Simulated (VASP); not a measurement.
```xyz
12
Lattice="6.7666 0.0000 0.0000 4.5110 5.0435 0.0000 0.0000 0.0000 29.6766" Properties=species:S:1:pos:R:3 pbc="T T T"
Ca     3.9102     1.7487     8.0953
Ca     7.3147     3.2712     9.3254
Ca    10.7229     4.7954    10.4723
Ca     2.8428     1.2714    11.7220
Ca     6.2051     2.7750    12.9708
Ca     9.5832     4.2857    14.2097
Ca     1.6944     0.7578    15.4669
Ca     5.0725     2.2685    16.7058
Ca     8.4348     3.7721    17.9546
Ca     0.5547     0.2481    19.2043
Ca     3.9629     1.7723    20.3512
Ca     7.3674     3.2948    21.5813
```

Calculation: PBE GGA, VASP's PBE PAW potentials (set 64) (plane waves; VASP 6.6.1). Settings: PREC = Normal, 400 eV cut-off, 6×6×1 Γ-centred mesh, first-order Methfessel-Paxton smearing of 0.10 eV, potentials Ca_sv.

Task: What does the run give for the energy per atom (σ→0), band gap (on the k-mesh) with the smallest direct gap where there is one?

Result: 
| Quantity | Result |
|---|---|
| band gap (on the k-mesh) | none (metal, semimetal or under 0.01 eV) |
| energy per atom (σ→0) | -1.731 eV/atom |

The cell is a thin slab with vacuum, built from Ca (fcc): (210) face.
